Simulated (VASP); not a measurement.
VASP 6.6.1 run: InAs

INCAR

```
LWAVE = .FALSE.
SIGMA = 0.2
LASPH = .TRUE.
IBRION = -1
PREC = Accurate
ISIF = 2
NBANDS = 16
ENCUT = 520
LREAL = .FALSE.
ISYM = 3
LCHARG = .FALSE.
METAGGA = M06L
EDIFF = 1E-7
ISMEAR = -4
NSW = 0
NELM = 76
```

KPOINTS

```
KPOINTS created by Atomic Simulation Environment
0
Gamma
8 8 8
0 0 0
```

POSCAR

```
In As
 1.0000000000000000
     0.0000000000000000    3.0545904730571598    3.0545904730571598
     3.0545904730571598    0.0000000000000000    3.0545904730571598
     3.0545904730571598    3.0545904730571598    0.0000000000000000
 In  As
   1   1
Cartesian
  0.0000000000000000  0.0000000000000000  0.0000000000000000
  1.5272952365285799  1.5272952365285799  1.5272952365285799
```

The recommended PBE PAW datasets give the neutral cell 18 valence electrons.

Command

```
mpirun -np 1 vasp_std
```

**Question.** Predict the outcome of this run.

**Answer.** VASP stopped with an error.

OSZICAR

```
N       E                     dE             d eps       ncg     rms          rms(c)
DAV:   1     0.272885315454E+06    0.27289E+06   -0.54703E+07   928   0.477E+07
DAV:   2    -0.786417179796E+06   -0.10593E+07   -0.81124E+06  1856   0.756E+06
DAV:   3    -0.603191710719E+07   -0.52455E+07   -0.51470E+07  1816   0.772E+06
DAV:   4    -0.140730392105E+08   -0.80411E+07   -0.78875E+07  1856   0.236E+07
DAV:   5    -0.220513252564E+08   -0.79783E+07   -0.78006E+07  1856   0.221E+07
```

Standard output (part)

```
POSCAR found type information on POSCAR InAs
 POSCAR found :  2 types and       2 ions
 LDA part: xc-table for (None), standard interpolation
 POSCAR, INCAR and KPOINTS ok, starting setup
 WAVECAR not read
 entering main loop
|                     _     ____    _    _    _____     _                     |
|                    | |   | |_) | | |  | | | |  __    | |                    |
|                    |_|   |  _ <  | |  | | | | |_ |   |_|                    |
|                     _    | |_) | | |__| | | |__| |    _                     |
|     internal error in CHECK_FULL_KPOINTS: KPOINTS_FULL not properly         |
|     initialised                                                             |
|     If you are not a developer, you should not encounter this problem.      |
|     Please submit a bug report.                                             |
```

Cost: the VASP run behind this (2 atoms in its input) lasted 21 s of wall time on one MPI rank of Intel Xeon Platinum 8488C. The host was shared, so the time is rough.
